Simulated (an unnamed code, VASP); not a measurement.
# CePb: VASP beside the unnamed code

Contents of INCAR:

```
  PREC = Accurate
  ENCUT = 520
  EDIFF = 1E-6
  ISMEAR = 1
  SIGMA = 0.028
  LREAL = False
  LASPH = True
  NELM = 80
  ALGO = Fast
  ISIF = 2
  LWAVE = False
  LCHARG = False
  GGA = PE
  NBANDS = 34
```

File KPOINTS:

```
regular mesh
0
Gamma
  6 6 6
```

Contents of POSCAR:

```
CePb
1.0
    0.0000000000      4.7210450000      0.0000000000
    4.7210450000      0.0000000000      0.0000000000
    2.3605220000      2.3605220000     -5.4221390000
Pb Ce
2 2
Direct
    0.5000000000      0.5000000000      0.0000000000
    0.2500000000      0.7500000000      0.5000000000
    0.0000000000      0.0000000000      0.0000000000
    0.7500000000      0.2500000000      0.5000000000
```

Input for the unnamed code:

```yaml
crystal:
  lattice:
    - [0.0, 4.721045, 0.0]
    - [4.721045, 0.0, 0.0]
    - [2.360522, 2.360522, -5.422139]
  atoms:
    - { symbol: Pb, position: [0.5, 0.5, 0.0] }
    - { symbol: Pb, position: [0.25, 0.75, 0.5] }
    - { symbol: Ce, position: [0.0, 0.0, 0.0] }
    - { symbol: Ce, position: [0.75, 0.25, 0.5] }
kpoints:
  mp_grid: { grid: [6, 6, 6], shift: [0, 0, 0] }
  band_path:
    path:
      - [0.0, 0.0, 0.0]
      - [0.5, 0.5, 0.5]
      - [0.5, 0.5, 0.25]
      - [0.0, 0.5, 0.0]
      - [0.0, 0.0, 0.0]
      - [0.0, 0.0, -0.5]
      - [0.0, 0.40523565, -0.29738218]
      - [0.0, 0.59476435, 0.29738218]
      - [0.0, 0.0, 0.0]
      - [0.5, 0.5, 0.5]
      - [0.40523565, 0.59476435, 0.5]
    npoints: 6
magnetization:
  spin_polarized: false
scf:
  occupations: { method: methfessel_paxton, width: 0.028 }
  lower_state_search: "off"
  max_iter: 200
hamiltonian:
  pseudopotentials: { kind: paw }
  xc: pbe
basis:
  ecutwfc: 420
  fft_grid_basis: typed
output:
  forces: true
  stress: true
  eigenvalues: true
  bader: true
  populations: true
  elf: true
  write_potential: true
  volumetric_format: npy
  dos:
    e_range: [-12, 8]
    de: 0.05
    projected: { site_lists: { Ce: [Ce], Pb: [Pb] } }
checkpoint:
  read: saved_state
```

Alike in both runs: task single point; functional PBE; k mesh 6 × 6 × 6; occupations methfessel-paxton of order 1, width 0.028 eV; no spin polarisation.

|  | VASP | unnamed code |
| --- | --- | --- |
| version | VASP 6.6.1 | unnamed code |
| potentials or method | VASP PAW PBE potentials, release 64 (Pb_d, Ce) | PAW plane waves |
| plane-wave cutoff (eV) | 520 | 420 |
| valence electrons in the cell | 52 | 52 |

The unnamed code gave:

```
pressure (GPa)                                  : -1.3
largest component of the traceless stress (GPa) : 1.77
```

Q: What did VASP give for the same quantities?

A: Pressure (GPa): -1.5; largest component of the traceless stress (GPa): 1.79.

With one functional, cell and mesh, what is left measures potentials, basis and numerics.

Caveats: without U or exact exchange the f levels are misplaced, which can close gaps and shift moments and volumes. Spin-orbit coupling is left out, which matters for the levels of Ce, Pb. Spin polarisation is off, so any magnetic state and its effect on volume and gap are missing.
